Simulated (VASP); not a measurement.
Method: PBEsol GGA, VASP's PBE PAW potentials (set 64) (plane waves; VASP).

VASP ran on this input.

### POSCAR
```
MnO
2.1809890
  0.0000000000   1.0000000000   1.0000000000
  1.0000000000   0.0000000000   1.0000000000
  1.0000000000   1.0000000000   0.0000000000
Mn O
1 1
Cartesian
  0.0000000000   0.0000000000   0.0000000000
  1.0000000000   1.0000000000   1.0000000000
```

INCAR:
```
SYSTEM = MnO
PREC = Accurate
ENCUT = 400
EDIFF = 1E-6
NELM = 100
ALGO = Normal
LREAL = .FALSE.
LASPH = .TRUE.
ISMEAR = -1
SIGMA = 0.1
GGA = PS
LMAXMIX = 4
LWAVE = .FALSE.
LCHARG = .FALSE.
ISIF = 2
ISPIN = 2
LORBIT = 11
ISYM = 0
```

KPOINTS:
```
kpoints
0
gamma
 7 7 7
0.5 0.5 0.5
```

POTCAR, in this order: Mn_pv O (PBE.64 set). Program: vasp_std. The INCAR's line for the spin-polarised start is left out here.

Output

OSZICAR:
```
       N       E                     dE             d eps       ncg     rms          rms(c)
DAV:   1     0.135691612116E+03    0.13569E+03   -0.97393E+03 42311   0.126E+03
DAV:   2    -0.133739213749E+02   -0.14907E+03   -0.14179E+03 45067   0.353E+02
DAV:   3    -0.193491218160E+02   -0.59752E+01   -0.59379E+01 45830   0.795E+01
DAV:   4    -0.193951536000E+02   -0.46032E-01   -0.46024E-01 47986   0.733E+00
DAV:   5    -0.193957130263E+02   -0.55943E-03   -0.55943E-03 45746   0.780E-01    0.141E+01
DAV:   6    -0.175792861774E+02    0.18164E+01   -0.12972E+01 54412   0.458E+01    0.130E+01
DAV:   7    -0.172868385187E+02    0.29245E+00   -0.15304E+00 46976   0.210E+01    0.806E+00
DAV:   8    -0.172883081095E+02   -0.14696E-02   -0.13120E-01 42050   0.332E+00    0.473E+00
DAV:   9    -0.172687381954E+02    0.19570E-01   -0.34416E-02 47364   0.249E+00    0.124E+00
DAV:  10    -0.172745569831E+02   -0.58188E-02   -0.78913E-03 42703   0.124E+00    0.219E-01
DAV:  11    -0.172745083939E+02    0.48589E-04   -0.12838E-03 44997   0.381E-01    0.119E-01
DAV:  12    -0.172745800956E+02   -0.71702E-04   -0.69464E-05 48768   0.116E-01    0.301E-02
DAV:  13    -0.172745813546E+02   -0.12590E-05   -0.82407E-06 44395   0.294E-02    0.278E-02
DAV:  14    -0.172745863411E+02   -0.49864E-05   -0.79605E-06 42244   0.247E-02    0.866E-03
DAV:  15    -0.172745859287E+02    0.41237E-06   -0.10459E-06 23118   0.998E-03
   1 F= -.17274586E+02 E0= -.17256956E+02  d E =-.352591E-01  mag=     4.5499
```

File OUTCAR:
```
------------------------ aborting loop because EDIFF is reached ----------------------------------------
  FORCE on cell =-STRESS in cart. coord.  units (eV):
  Direction    XX          YY          ZZ          XY          YZ          ZX
  --------------------------------------------------------------------------------------
  Total       -1.0014862     -1.0014865     -1.0014864      0.0000254      0.0000254      0.0000254
  in kB      -77.3330450    -77.3330719    -77.3330613      0.0019631      0.0019615      0.0019610
  external PRESSURE =     -77.3330594 kB  Pullay stress =       0.0000000 kB
  volume of cell :       20.75
      direct lattice vectors                 reciprocal lattice vectors
     0.000000000  2.180989000  2.180989000    -0.229253793  0.229253793  0.229253793
     2.180989000  0.000000000  2.180989000     0.229253793 -0.229253793  0.229253793
     2.180989000  2.180989000  0.000000000     0.229253793  0.229253793 -0.229253793
 POSITION                                       TOTAL-FORCE (eV/Angst)
 -----------------------------------------------------------------------------------
      0.00000      0.00000      0.00000        -0.000000      0.000000      0.000000
      2.18099      2.18099      2.18099         0.000000     -0.000000     -0.000000
 -----------------------------------------------------------------------------------
    total drift:                               -0.000000     -0.000000     -0.000000
  FREE ENERGIE OF THE ION-ELECTRON SYSTEM (eV)
  ---------------------------------------------------
  free  energy   TOTEN  =       -17.2745859287 eV

  energy  without entropy=      -17.2393268498  energy(sigma->0) =      -17.25695639

 total charge

# of ion       s       p       d       tot
------------------------------------------
    1        0.215   6.199   5.010  11.424
    2        1.583   3.424   0.000   5.007
--------------------------------------------------
tot          1.798   9.622   5.010  16.430

 magnetization (x)

# of ion       s       p       d       tot
------------------------------------------
    1        0.033   0.026   4.094   4.153
    2        0.032   0.152   0.000   0.184
--------------------------------------------------
tot          0.064   0.178   4.094   4.336
```
(Selected blocks of OUTCAR.)

At this cut-off the stress carries a Pulay error, which pulls relaxed volumes low. The run has a spin-polarised start. With one Mn per cell the order is ferromagnetic, whereas MnO's ground state is antiferromagnetic and needs a larger cell, so the energy, stress and moment here are not those of the ground state.

The structure comes from a computed database's MnO entry; how it stands against other phases isn't given here. The cell was not relaxed at this level. The k-mesh is coarse (spacing up to 0.36 per Å, 2π included), so the numbers may not be converged in it. The run is one of a series of settings (ISYM = 0 against the base run), some of them coarse on purpose.
